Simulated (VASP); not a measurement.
Computed with PBEsol GGA, VASP's PBE PAW potentials (set 64) (plane waves; VASP).

A VASP calculation is set up with these files.

### POSCAR
```
Cu3Sn
1
    4.2505687550     0.0000000000     0.0000000000
    0.0000000000     5.4586446889     0.0000000000
    0.0000000000     0.0000000000     4.7540759506
Cu Sn
6 2
Direct
  0.5000000000   0.0000000000   0.3006954211
  0.0000000000   0.5000000000   0.6993045789
  0.0000000000   0.2476978444   0.1557082424
  0.0000000000   0.7523021556   0.1557082424
  0.5000000000   0.7476978444   0.8442917576
  0.5000000000   0.2523021556   0.8442917576
  0.0000000000   0.0000000000   0.6572769730
  0.5000000000   0.5000000000   0.3427230270
```

**KPOINTS**
```
k-points along high-symmetry lines
7
Line-mode
Reciprocal
  0.000000   0.000000   0.000000 ! GAMMA
  0.500000   0.000000   0.000000 ! X

  0.500000   0.000000   0.000000 ! X
  0.500000   0.500000   0.000000 ! S

  0.500000   0.500000   0.000000 ! S
  0.000000   0.500000   0.000000 ! Y

  0.000000   0.500000   0.000000 ! Y
  0.000000   0.000000   0.000000 ! GAMMA

  0.000000   0.000000   0.000000 ! GAMMA
  0.000000   0.000000   0.500000 ! Z

  0.000000   0.000000   0.500000 ! Z
  0.500000   0.000000   0.500000 ! U

  0.500000   0.000000   0.500000 ! U
  0.500000   0.500000   0.500000 ! R

  0.500000   0.500000   0.500000 ! R
  0.000000   0.500000   0.500000 ! T

  0.000000   0.500000   0.500000 ! T
  0.000000   0.000000   0.500000 ! Z

  0.500000   0.000000   0.000000 ! X
  0.500000   0.000000   0.500000 ! U

  0.000000   0.500000   0.000000 ! Y
  0.000000   0.500000   0.500000 ! T

  0.500000   0.500000   0.000000 ! S
  0.500000   0.500000   0.500000 ! R
```

INCAR:
```
LORBIT=11   # lm-projected
LWAVE=F
NELM=100   # most electronic steps
LCHARG=F
LASPH=T
SIGMA=0.05
EDIFF=1E-7   # SCF stop (eV)
SYSTEM=Cu3Sn
LMAXMIX=4
ENCUT=400   # plane-wave cut-off (eV)
PREC=Accurate
ICHARG=11   # fixed density
ISMEAR=0   # Gaussian
GGA=PS   # PBEsol
ALGO=Normal
LREAL=F
```

POTCAR, in this order: Cu Sn_d (PBE.64 set). Program: vasp_std. Read from the step before: CHGCAR.

The resulting files:

**OUTCAR**
```
 ion  position               nearest neighbor table
   1  0.500  0.000  0.301-   5 2.57   6 2.57   3 2.61   4 2.61   3 2.61   4 2.61   7 2.72   7 2.72
                             8 2.74   8 2.74
   2  0.000  0.500  0.699-   3 2.57   4 2.57   5 2.61   6 2.61   5 2.61   6 2.61   8 2.72   8 2.72
                             7 2.74   7 2.74
   3  0.000  0.248  0.156-   2 2.57   6 2.59   6 2.59   1 2.61   1 2.61   8 2.68   8 2.68   4 2.70
                             7 2.73   7 2.74   4 2.75
   4  0.000  0.752  0.156-   2 2.57   5 2.59   5 2.59   1 2.61   1 2.61   8 2.68   8 2.68   3 2.70
                             7 2.73   7 2.74   3 2.75
   5  0.500  0.748  0.844-   1 2.57   4 2.59   4 2.59   2 2.61   2 2.61   7 2.68   7 2.68   6 2.70
                             8 2.73   8 2.74   6 2.75
   6  0.500  0.252  0.844-   1 2.57   3 2.59   3 2.59   2 2.61   2 2.61   7 2.68   7 2.68   5 2.70
                             8 2.73   8 2.74   5 2.75
   7  0.000  0.000  0.657-   5 2.68   6 2.68   5 2.68   6 2.68   1 2.72   1 2.72   4 2.73   3 2.73
                             2 2.74   2 2.74   3 2.74   4 2.74
   8  0.500  0.500  0.343-   3 2.68   4 2.68   3 2.68   4 2.68   2 2.72   2 2.72   6 2.73   5 2.73
                             1 2.74   1 2.74   5 2.74   6 2.74
  LATTYP: Found a simple orthorhombic cell.
 ALAT       =     4.2505687550
 B/A-ratio  =     1.1184564289
 C/A-ratio  =     1.2842151259
 Subroutine PRICEL returns:
 Original cell was already a primitive cell.
 Subroutine GETGRP returns: Found  8 space group operations
The static configuration has the point symmetry C_2v.
 The point group associated with its full space group is D_2h.
The dynamic configuration has the point symmetry C_2v.
 Subroutine INISYM returns: Found  8 space group operations
   k-points           NKPTS =     84   k-points in BZ     NKDIM =     84   number of bands    NBANDS=     56
   number of dos      NEDOS =    301   number of ions     NIONS =      8
   total plane-waves  NPLWV =  32256
   dimension x,y,z NGX =    28 NGY =   36 NGZ =   32
   dimension x,y,z NGXF=    56 NGYF=   72 NGZF=   64
   ions per type =               6   2
   PREC   = accura    normal or accurate (medium, high low for compatibility)
   ISTART =      0    job   : 0-new  1-cont  2-samecut
   ICHARG =     11    charge: 1-file 2-atom 10-const
   ISPIN  =      1    spin polarized calculation?
   LNONCOLLINEAR =      F non collinear calculations
   LSORBIT =      F    spin-orbit coupling
...
```

**OSZICAR**
```
       N       E                     dE             d eps       ncg     rms          rms(c)
DAV:   1     0.892034769327E+03    0.89203E+03   -0.35440E+04  9488   0.260E+03
DAV:   2     0.116576549009E+03   -0.77546E+03   -0.75435E+03  9408   0.598E+02
DAV:   3    -0.275248765829E+02   -0.14410E+03   -0.14001E+03  9768   0.253E+02
DAV:   4    -0.341416260279E+02   -0.66167E+01   -0.65694E+01 10728   0.712E+01
DAV:   5    -0.343574088169E+02   -0.21578E+00   -0.21574E+00 13720   0.119E+01
DAV:   6    -0.343625097206E+02   -0.51009E-02   -0.51008E-02 14560   0.155E+00
DAV:   7    -0.343626365214E+02   -0.12680E-03   -0.12680E-03 14232   0.250E-01
DAV:   8    -0.343626428947E+02   -0.63733E-05   -0.63739E-05 14608   0.492E-02
DAV:   9    -0.343626432550E+02   -0.36030E-06   -0.35973E-06 13752   0.118E-02
DAV:  10    -0.343626432779E+02   -0.22914E-07   -0.23281E-07  8352   0.280E-03
   1 F= -.34362643E+02 E0= -.34361802E+02  d E =-.168318E-02
```

OUTCAR:
```
 val. band max:        9.6491147950   @ k =   0.0000   0.0000   0.1667

 cond. band min:       9.6756670762   @ k =   0.0000   0.0833   0.5000



 k-point     1 :       0.0000    0.0000    0.0000
  band No.  band energies     occupation
      1     -12.0823      2.00000
      2     -12.0784      2.00000
      3     -12.0672      2.00000
      4     -12.0645      2.00000
      5     -12.0550      2.00000
      6     -12.0520      2.00000
      7     -12.0502      2.00000
      8     -12.0438      2.00000
      9     -12.0399      2.00000
     10     -12.0197      2.00000
     11      -2.1985      2.00000
     12       1.3144      2.00000
     13       3.0573      2.00000
     14       4.1977      2.00000
     15       4.5543      2.00000
     16       4.7840      2.00000
     17       4.8827      2.00000
     18       4.9518      2.00000
     19       4.9592      2.00000
     20       4.9980      2.00000
     21       5.2587      2.00000
     22       5.4855      2.00000
     23       5.5361      2.00000
     24       5.5584      2.00000
     25       5.6630      2.00000
     26       5.9322      2.00000
     27       5.9544      2.00000
     28       5.9864      2.00000
     29       6.0836      2.00000
     30       6.1009      2.00000
     31       6.3123      2.00000
     32       6.4028      2.00000
     33       6.5008      2.00000
     34       6.5033      2.00000
     35       6.5586      2.00000
     36       6.5881      2.00000
     37       6.6449      2.00000
     38       6.7878      2.00000
     39       6.8015      2.00000
     40       6.8221      2.00000
     41       6.8426      2.00000
     42       7.0416      2.00000
     43       7.1595      2.00000
     44       7.3803      2.00000
     45       7.6419      2.00000
     46       8.2381      2.00000
     47      10.2892      0.00000
     48      11.0016      0.00000
     49      11.4862      0.00000
     50      11.8222      0.00000
     51      12.4656      0.00000
     52      12.8168      0.00000
...
```

The density is held fixed in this step, so its total energy and stress have no physical meaning. Cu3Sn is a metal: the "val. band max" and "cond. band min" are only the highest filled and lowest empty levels among the k-points sampled, and the small space between them is no band gap. Unless said otherwise, spin-orbit coupling is left out, though it shifts the bands of the heavy elements here.

The structure comes from a measured Cu3Sn entry (Pmmn) of the Crystallography Open Database, whose conditions weren't checked. It was relaxed first.
